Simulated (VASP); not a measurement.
```xyz
3
Lattice="1.7998 -3.0709 0.0000 1.7998 3.0709 0.0000 0.0000 0.0000 5.1382" Properties=species:S:1:pos:R:3 pbc="T T T"
Pt     0.0000     0.0000     0.0000
S      1.7998     1.0236     1.1818
S      1.8500    -1.0236     3.9564
```

The base run (VASP): PBE GGA, plane waves, VASP's PBE PAW potentials (set 64). Run with 400 eV cut-off, 7×7×4 Γ-centred mesh, Gaussian smearing of 0.050 eV, potentials Pt S.

The base run has PREC = Accurate, LASPH = .TRUE., LREAL = .FALSE. and no ADDGRID. One setting is varied; ΔE counts from the base run. The base run took about 20 core-seconds. Times come from single runs on busy shared machines, so they are rough: good to a factor of about 2.

Pressures at a finite cut-off, here 400 eV, hold a Pulay part, which wasn't tested here.

| setting | cost over the base run | electronic steps | ΔE (meV/atom) | pressure (GPa) |
|---|---|---|---|---|
| PREC = Normal | within a factor of 2 | 14 | 0.0 | 4.69 |
| PREC = Low | within a factor of 2 | 14 | -0.4 | 4.69 |
| LASPH = .FALSE. | within a factor of 2 | 13 | 5.3 | 4.70 |
| base run | reference | 14 | 0.0 | 4.70 |
| PREC = Single | within a factor of 2 | 14 | -0.1 | 4.70 |
| ADDGRID = .TRUE. | within a factor of 2 | 14 | 0.0 | 4.70 |
| LREAL = Auto | about 2 times, within the timing noise | 14 | … | 4.69 |

**Question.** One entry is withheld; supply it.

**Answer.** 
- LREAL = Auto, ΔE (meV/atom): -0.3

Left out are runs that failed, have no time on record or changed the cell.

The compound is PtS2 in the 1T layered structure. The cell was not relaxed at this level, it is distorted from the ideal structure.
